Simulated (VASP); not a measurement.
## Be2Au: phonons with PBEsol+U

Be2Au:

```xyz
3
Lattice="0.0214 2.7701 2.7058 2.7799 0.0005 2.7267 2.7477 2.7588 0.0327" Properties=species:S:1:pos:R:3 pbc="T T T"
Be    1.3872    1.3824    1.3663
Be    4.1617    4.1471    4.0989
Au    0.0000    0.0000    0.0000
```

The cell was built by a generator and needn't be a form met in nature.

The cell isn't the ideal one: cell strained at random at fixed volume.

* Program: VASP 6.6.1
* Task: phonons
* Functional: PBEsol
* Potentials or basis: VASP PAW PBE potentials, release 64 (Be, Au)
* Cutoff: 580 eV
* k mesh: 6 × 6 × 6
* Occupations: gaussian, width 0.05 eV
* Spin: no spin polarisation
* Hubbard terms: Au d U = 8 eV, J = 1.0 eV
* LDAUTYPE: 2
* Hund's J: 1
* Further INCAR settings: ALGO = Fast; EDIFF = 1e-08; IBRION = 6; POTIM = 0.015; NSW = 1

```
Relaxed volume                                          : 13.08 Å³/atom
Relaxed cell                                            : a = 3.803 Å, b = 3.802 Å, c = 3.851 Å, α = 59.56°, β = 59.21°, γ = 60.87°
Space group after relaxing (to 0.05 Å)                  : I4/mmm (No. 139)
Highest phonon frequency at Γ, LO-TO splitting left out : 407 cm⁻¹
```

Step by step:
```csv
step,energy change (eV),largest force (eV/Å),pressure (GPa),volume (Å³)
1,0.0000,0.1186,-4.55,41.09
2,-0.0286,0.0451,1.29,38.82
3,-0.0299,0.0597,0.19,39.20
4,-0.0309,0.0047,0.08,39.23
5,-0.0309,0.0062,0.07,39.23
6,-0.0309,0.0047,-0.03,39.26
7,-0.0309,0.0047,-0.33,39.36
8,-0.0310,0.0035,-0.18,39.31
9,-0.0310,0.0029,-0.14,39.30
10,-0.0311,0.0018,-0.05,39.26
11,-0.0310,0.0026,0.13,39.20
12,-0.0311,0.0014,-0.01,39.25
13,-0.0311,0.0014,0.00,39.25
```

Final structure:
```
Be Au
1.0
     0.00734    2.73129    2.64578
     2.72393    0.00014    2.65272
     2.71605    2.73051    0.00754
Be Au
2 1
Direct
  0.24884 0.25128 0.24859
  0.75116 0.74872 0.75141
  0.00000 0.00000 0.00000
```

Phonon frequencies in cm⁻¹ (negative: imaginary):
| q point | frequencies |
| --- | --- |
| (0.000, 0.000, 0.000) | 0 0 0 335 344 344 395 407 407 |

Eigenvalues of the final occupation matrices:
```csv
site,spin,trace,eigenvalues
site 3 d,1,4.50,0.89 0.89 0.89 0.92 0.92
site 3 d,2,4.50,0.89 0.89 0.89 0.92 0.92
```

Run time: 7.8 min on 1 thread of Intel(R) Xeon(R) 6975P-C (Granite Rapids) (shared host), peak memory 0.26 GiB.

Caveat: the first step relaxes the cell, so the strain put on the starting cell is gone in the result; the PAW data sets were made with another functional, which shifts forces and pressure a little; the U is typed as a test and isn't derived for this compound. The run has no spin-orbit coupling, so splittings on Au are missing.
